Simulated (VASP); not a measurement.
Consider the following.

```
PtSe2
1.0
    1.91166    -3.31109     0.00000
    1.91166     3.31109     0.00000
    0.00000     0.00000     6.58505
Pt Se
1 2
Direct
  0.00000   0.00000   0.00000
  0.33333   0.66667   0.20258
  0.66667   0.33333   0.79742
```

Computed with PBE GGA, VASP's PBE PAW potentials (set 64) (plane waves; VASP). Settings: 520 eV cut-off, 7×7×4 Γ-centred mesh, Gaussian smearing of 0.050 eV, potentials Pt Se.

Without a dispersion term in the relaxation, distances and binding between the weakly bound layers, chains or molecules are unreliable, and so is what depends on them.

Question: The ions and cell shape at fixed volume are relaxed. Predict the relaxed structure.

Answer: 
```
PtSe2
1.0
    1.87512    -3.24780     0.00000
    1.87512     3.24780     0.00000
    0.00000     0.00000     6.84419
Pt Se
1 2
Direct
  0.00000   0.00000   0.00000
  0.33333   0.66667   0.19092
  0.66667   0.33333   0.80908
```
Space group P-3m1 (164), at a tolerance of 0.03 Å.

Question: How much energy does the relaxation gain?

Answer: The energy (σ→0) changes by -23.8 meV/atom, in 8 ionic steps.

```
step  E(σ→0) (eV)  max force (eV/Å)  pressure (GPa)  volume (Å³)
----  -----------  ----------------  --------------  -----------
1        -14.2337             0.670           -4.58        83.36
2        -14.2753             0.385           -3.00        83.36
3        -14.2993             0.035           -0.71        83.36
4        -14.2995             0.089           -0.41        83.36
5        -14.3040             0.046           -0.16        83.36
6        -14.3050             0.013            0.02        83.36
7        -14.3050             0.015            0.01        83.36
8        -14.3051             0.004           -0.05        83.36
```

The compound is PtSe2 in the 1T layered structure. This cell is one point of a volume scan, at 1.06 of the reference volume. Symmetry was kept, so distortions that lower it aren't found.
